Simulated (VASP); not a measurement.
```yaml
crystal:
  lattice:
    - [-2.14465, 2.16930, 2.10248]
    - [2.14465, -2.16930, 2.10248]
    - [2.14465, 2.16930, -2.10248]
  atoms:
    - { symbol: Na, position: [0.00000, 0.00000, 0.00000] }
```

The base run (VASP): PBE GGA, plane waves, VASP's PBE PAW potentials (set 64). Settings: 400 eV cut-off, 11×11×11 Γ-centred mesh, first-order Methfessel-Paxton smearing of 0.10 eV, potentials Na_pv.

One setting is varied; ΔE counts from the base run. The base run took about 10 core-seconds. The timings are rough (shared machines, no repeats); factors under 2 mean little.

Pressures at a finite cut-off, here 400 eV, hold a Pulay part, which wasn't tested here.

| setting | cost over the base run | electronic steps | ΔE (meV/atom) | pressure (GPa) |
|---|---|---|---|---|
| KPOINTS 4×4×4 Monkhorst-Pack mesh | about 1/7 | 9 | 20.3 | -0.51 |
| KPOINTS 5×5×5 Monkhorst-Pack mesh | about 1/5 | 9 | 5.3 | -0.56 |
| KPOINTS 7×7×7 Monkhorst-Pack mesh | about 1/3 | 9 | 1.1 | -0.58 |
| KPOINTS 9×9×9 Monkhorst-Pack mesh | within a factor of 2 | 9 | -2.1 | -0.59 |
| base run | reference | 9 | 0.0 | -0.58 |

Left out are runs that failed, have no time on record or changed the cell.

The compound is Na in the bcc structure. The cell was not relaxed at this level, it is distorted from the ideal structure.
